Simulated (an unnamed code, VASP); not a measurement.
# AlAs (honeycomb AlAs, 1 layer): VASP beside the unnamed code, part 2 of 2

Aim: how closely do two programs agree when they are given the same cell, functional and k mesh? Of the first pair: The structure shown is the start of the unnamed-code relaxation below; VASP solves that cell, so the two are compared at the walk's first step.

VASP 6.6.1 and the unnamed code.

So far: The starting structure; the unnamed code: relaxation, PBE; VASP: single point, PBE, start cell, pair 1.

## Step 3: VASP: single point, PBE, start cell, pair 1 (continued)

Level of this step: PBE; plane waves and PAW (As, Al) (VASP).

Numbers of over 12 decimals in the logs are rounded to 6 here.

OUTCAR, selected parts (step 3):

```text
ion  position               nearest neighbor table
   1  0.667  0.333  0.489-   2 2.40   2 2.40   2 2.40
   2  0.333  0.667  0.511-   1 2.40   1 2.40   1 2.40

  LATTYP: Found a hexagonal cell.
 ALAT       =     4.0700000000
 C/A-ratio  =     5.5282555283

 Subroutine GETGRP returns: Found  6 space group operations
 (whereof  6 operations were pure point group operations)

The static configuration has the point symmetry C_3v.

 Found     19 irreducible k-points:

   k-points           NKPTS =     19   k-points in BZ     NKDIM =     19   number of bands    NBANDS=     10

   dimension x,y,z NGX =    28 NGY =   28 NGZ =  150
   dimension x,y,z NGXF=    56 NGYF=   56 NGZF=  300

   ENCUT  =  400.0 eV  29.40 Ry    5.42 a.u.   6.64  6.64 36.69*2*pi/ulx,y,z

   NELECT =       8.0000    total number of electrons

 k-points in reciprocal lattice and weights: Automatic mesh
   0.00000000  0.00000000  0.00000000       0.007
   0.08333333  0.00000000  0.00000000       0.042
   0.16666667  0.00000000  0.00000000       0.042
   0.25000000  0.00000000  0.00000000       0.042
   0.33333333 -0.00000000  0.00000000       0.042
   0.41666667  0.00000000  0.00000000       0.042
   0.50000000  0.00000000  0.00000000       0.021
   0.08333333  0.08333333  0.00000000       0.042
   0.16666667  0.08333333  0.00000000       0.083
[...]
0.33333333  0.25000000  0.00000000       0.083
   0.33333333  0.33333333  0.00000000       0.014

 dipolmoment           0.000000      0.000000     -0.069274 electrons x Angstroem

 average (electrostatic) potential at core
       1 -57.2189       2 -84.1661

 E-fermi :  -3.0413

 k-point     1 :       0.0000    0.0000    0.0000
  band No.  band energies     occupation
      1     -14.6796      2.00000
      2      -5.9744      2.00000
      3      -4.4058      2.00000
      4      -4.4058      2.00000
      5      -2.2191      0.00000
      6      -0.3030      0.00000
      7       0.8325      0.00000
      8       0.8325      0.00000
      9       0.9945      0.00000
    ...

 k-point     2 :       0.0833    0.0000    0.0000
  band No.  band energies     occupation
      1     -14.6253      2.00000
      2      -5.9610      2.00000
      3      -4.9316      2.00000
      4      -4.5045      2.00000
      5      -1.7680      0.00000
      6      -0.1864      0.00000
      7       0.7336      0.00000
      8       1.0719      0.00000
      9       1.0795      0.00000
    ...

 k-point     3 :       0.1667    0.0000    0.0000
  band No.  band energies     occupation
      1     -14.4682      2.00000
      2      -6.3085      2.00000
      3      -5.4348      2.00000
      4      -4.7453      2.00000
      5      -1.2677      0.00000
      6      -0.1275      0.00000
      7       0.9843      0.00000
      8       1.3386      0.00000
      9       1.6295      0.00000
    ...

  Total       -0.3280142     -0.3280141     -0.0563084      0.0000000     -0.0000000      0.0000000
  in kB       -1.6281758     -1.6281755     -0.2794999      0.0000000     -0.0000000      0.0000000
  external PRESSURE =      -1.1786171 kB  Pullay stress =       0.0000000 kB

  energy-cutoff  :      400.00
  volume of cell :      322.78
      direct lattice vectors                 reciprocal lattice vectors
     4.070000000  0.000000000  0.000000000     0.245700246  0.141855119  0.000000000
    -2.035000000  3.524723000  0.000000000     0.000000000  0.283710238  0.000000000
     0.000000000  0.000000000 22.500000000     0.000000000  0.000000000  0.044444444

 POSITION                                       TOTAL-FORCE (eV/Angst)
 -----------------------------------------------------------------------------------
      2.03500      1.17491     11.00000        -0.000000     -0.000000      0.103597
      0.00000      2.34982     11.50000         0.000000      0.000000     -0.103597
 -----------------------------------------------------------------------------------
    total drift:                                0.000000     -0.000041     -0.000125

  FREE ENERGIE OF THE ION-ELECTRON SYSTEM (eV)
  ---------------------------------------------------
  free  energy   TOTEN  =        -8.3760475919 eV

  energy  without entropy=       -8.3760475899  energy(sigma->0) =       -8.37604759

 vacuum level on the upper side and lower side of the slab         0.828         1.702

 total charge
# of ion       s       p       d       tot
------------------------------------------
    1        1.212   1.612   0.019   2.844
    2        0.431   0.337   0.000   0.769
--------------------------------------------------
tot          1.644   1.949   0.019   3.612

[... 3 further parts left out ...]
```

## Step 4: Comparison

Known differences besides the potentials themselves: the data sets hold 18 valence electrons in the unnamed code (on its default PAW (the set named soft_2) files) and 8 in VASP; the cutoff is 420 eV in the unnamed code and 400 eV in VASP. Total energies have different zeros and are not compared.

Forces (eV/Å; atoms numbered as in POSCAR):

| atom | unnamed code x, y, z | VASP x, y, z |
| --- | --- | --- |
| As1 | 0.000, 0.000, 0.110 | 0.000, 0.000, 0.104 |
| Al2 | 0.000, 0.000, -0.110 | 0.000, 0.000, -0.104 |

The forces differ by 3.5 meV/Å r.m.s., which is 5.9 % of the r.m.s. force of 0.060 eV/Å (both taken over all components). Where the cell holds vacuum, a pressure given here is an average over it and none of the material.

## Step 5: unnamed code: relaxation, PBE

This run makes the geometry at which the two programs are then compared.

The structure compared here is the end of the unnamed-code relaxation.

This is the run of step 2 again, met here at its other cell.

## Step 6: VASP: single point, PBE, cell relaxed in part, pair 2

The same cell, functional, mesh and smearing now go to VASP, with its own data sets.

The input, INCAR:

```
SYSTEM = AlAs
PREC = Accurate
ENCUT = 500
EDIFF = 1E-06
NELM = 120
ISMEAR = -1
SIGMA = 0.05
LREAL = .FALSE.
ALGO = Normal
GGA = PE
NBANDS = 10
LORBIT = 11
LWAVE = .FALSE.
LCHARG = .FALSE.
ISIF = 2
LDIPOL = .TRUE.
IDIPOL = 3
DIPOL = 0.5 0.5 0.5
LVHAR = .TRUE.
LASPH = .TRUE.
GGA_COMPAT = .FALSE.
EFERMI = MIDGAP
NELMDL = -8
```

The input, POSCAR:

```
AlAs
1.0
    4.0581096158      0.0000000000      0.0000000000
   -2.0290548079      3.5144260186      0.0000000000
    0.0000000000      0.0000000000     22.5000000000
As Al
1 1
Direct
    0.6666666667      0.3333333333      0.4902415155
    0.3333333333      0.6666666667      0.5097584845
```

The input, KPOINTS:

```
Automatic mesh
0
Gamma
12 12 1
0 0 0
```

Potentials, in the order of the species: As and Al (PBE family, release 64).

Run with:

```sh
> mpirun -np 1 vasp_std
```

The log of the run:

```text
[... set-up lines as in an earlier step ...]
 entering main loop
       N       E                     dE             d eps       ncg     rms          rms(c)
DAV:   1     0.404097107349E+02    0.40410E+02   -0.21009E+03   380   0.475E+02
DAV:   2    -0.394859606261E+01   -0.44358E+02   -0.40050E+02   536   0.769E+01
DAV:   3    -0.874177136498E+01   -0.47932E+01   -0.47770E+01   556   0.319E+01
DAV:   4    -0.885689704757E+01   -0.11513E+00   -0.11509E+00   612   0.590E+00
[...]
DAV:  22    -0.838007506297E+01   -0.32433E-05   -0.10116E-07   564   0.966E-04    0.231E-04
DAV:  23    -0.838007645688E+01   -0.13939E-05   -0.58104E-08   482   0.712E-04    0.186E-04
DAV:  24    -0.838007695035E+01   -0.49347E-06   -0.24415E-08   456   0.425E-04
   1 F= -.83800770E+01 E0= -.83800769E+01  d E =-.208980E-08
```

Parts of OUTCAR (step 6):

```text
  Total        0.0645830      0.0645830      0.0010564      0.0000000      0.0000000     -0.0000000
  in kB        0.3224543      0.3224543      0.0052745      0.0000000      0.0000000     -0.0000000
  external PRESSURE =       0.2167277 kB  Pullay stress =       0.0000000 kB

 POSITION                                       TOTAL-FORCE (eV/Angst)
 -----------------------------------------------------------------------------------
      2.02905      1.17148     11.03043        -0.000000      0.000000     -0.003606
     -0.00000      2.34295     11.46957         0.000000      0.000000      0.003606
 -----------------------------------------------------------------------------------
    total drift:                               -0.000000      0.000000      0.000041

  FREE ENERGIE OF THE ION-ELECTRON SYSTEM (eV)
  ---------------------------------------------------
  free  energy   TOTEN  =        -8.3800769503 eV

  energy  without entropy=       -8.3800769483  energy(sigma->0) =       -8.38007695

[... 1 part as in an earlier step ...]

[... 2 further parts left out ...]
[key lines of the parts left out:]
E-fermi :  -3.0386
```

## Step 7: Differences

What differs besides the data sets and the points named for the pairs above, as far as they apply: the data sets hold 18 valence electrons in the unnamed code (on its default PAW (the set named soft_2) files) and 8 in VASP; the cutoff is 420 eV in the unnamed code and 500 eV in VASP; the unnamed code's pressure holds a Pulay correction, VASP's none. Total energies have different zeros and are not compared.

Compared:

| quantity | unnamed code | VASP | difference |
| --- | --- | --- | --- |
| pressure (GPa) | 0.00 | 0.02 | -0.02 |
| gap on the k mesh (eV) | 1.696 | 1.693 | +0.003 |

The largest component of a force difference here is 5 meV/Å. A gap on the mesh is an upper bound, since the band edges may lie between its points. Where the cell holds vacuum, a pressure given here is an average over it and none of the material.

## Step 8: Results

```json
{
 "r.m.s. force difference (single point, PBE, start cell, pair 1)": "3.5 meV/Å",
 "difference in gap on the k mesh (single point, PBE, cell relaxed in part, pair 2)": "0.0032 eV"
}
```

The r.m.s. force difference is 3.5 meV/Å (single point, PBE, start cell, pair 1), within the 12 meV/Å picked in this series as the mark of a large difference. The data sets hold unlike numbers of valence electrons (18 in the unnamed code and 8 in VASP), so part of the differences may come from the potentials. How closely two codes agree says nothing of how well the functional describes the real material.

[Lines on the potential files, build, host, timing and source positions are cut from VASP's logs without a mark.]

[Logs are printed without paths, hosts, clocks, repeated set-up lines and the standing remarks that a program may print on its own settings, such as how far it seeks lower states.]

[Hosts, paths, dates, database ids (printed as entryN), source tags and the programs' standing remarks are cut or masked in the printed files.]

[VASP runs that did not converge can be left out without a line of their own.]
